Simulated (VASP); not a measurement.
All values below come from PBE GGA with spin-orbit coupling, VASP's PBE PAW potentials (set 64) (plane waves; VASP).

The input files of a VASP run:

### KPOINTS
```
Automatic mesh
0
Gamma
5 5 5
0 0 0
```

### INCAR
```
# general
SYSTEM        = BaF2
PREC          = Accurate
ENCUT         = 400   # plane-wave cut-off (eV)
LREAL         = .FALSE.
LASPH         = .TRUE.   # aspherical one-centre terms

# electronic loop
EDIFF         = 1E-6
NELM          = 100   # most electronic steps
ALGO          = Normal
LMAXMIX       = 4   # l cut-off of mixed one-centre charges

# smearing
ISMEAR        = 0   # Gaussian
SIGMA         = 0.01   # width (eV)

# functional
GGA           = PE
GGA_COMPAT    = .FALSE.

# spin
MAGMOM        = 0.0 0.0 0.0 0.0 0.0 0.0 0.0 0.0 0.0
LSORBIT       = .TRUE.
LNONCOLLINEAR = .TRUE.

# ions
ISIF          = 2   # forces and stress, cell fixed

# output
LWAVE         = .FALSE.
LCHARG        = .FALSE.
LORBIT        = 11   # lm-projected
```

**POSCAR**
```
BaF2
1.0
  0.0000000000   3.1564450000   3.1564450000
  3.1564450000   0.0000000000   3.1564450000
  3.1564450000   3.1564450000   0.0000000000
Ba F
1 2
Cart
  0.0000000000   0.0000000000   0.0000000000
  1.5782225000   1.5782225000   1.5782225000
  4.7346675000   4.7346675000   4.7346675000
```

POTCAR, in this order: Ba_sv F (PBE.64 set). Program: vasp_ncl.

At this cut-off the stress carries a Pulay error, which pulls relaxed volumes low.

Question: Estimate the energy per atom (σ→0), pressure.

Answer: 
| Quantity | Result |
|---|---|
| energy per atom (σ→0) | -5.784 eV/atom |
| pressure | -6.50 GPa |

OSZICAR:
```
...
DAV:   8    -0.173399504488E+02   -0.12445E-01   -0.60525E-02   728   0.284E+00    0.331E-01
DAV:   9    -0.173487292581E+02   -0.87788E-02   -0.17856E-02   672   0.967E-01    0.165E-01
DAV:  10    -0.173508557082E+02   -0.21265E-02   -0.14593E-03   704   0.290E-01    0.116E-01
DAV:  11    -0.173513941618E+02   -0.53845E-03   -0.52365E-04   704   0.165E-01    0.191E-02
DAV:  12    -0.173514171458E+02   -0.22984E-04   -0.34140E-05   800   0.506E-02    0.812E-03
DAV:  13    -0.173514251737E+02   -0.80280E-05   -0.12623E-05   664   0.277E-02    0.127E-03
DAV:  14    -0.173514254089E+02   -0.23513E-06   -0.27752E-07   536   0.412E-03
   1 F= -.17351425E+02 E0= -.17351425E+02  d E =-.965239E-43  mag=     0.0000     0.0000     0.0000
```

The structure comes from a computed database's BaF2 entry; how it stands against other phases isn't given here. The cell was not relaxed at this level. The run is one of a series of settings (GGA_COMPAT = .FALSE., LNONCOLLINEAR = .TRUE., LSORBIT = .TRUE., MAGMOM = 0.0 0.0 0.0 0.0 0.0 0.0 0.0 0.0 0.0, program vasp_ncl against the base run), some of them coarse on purpose.
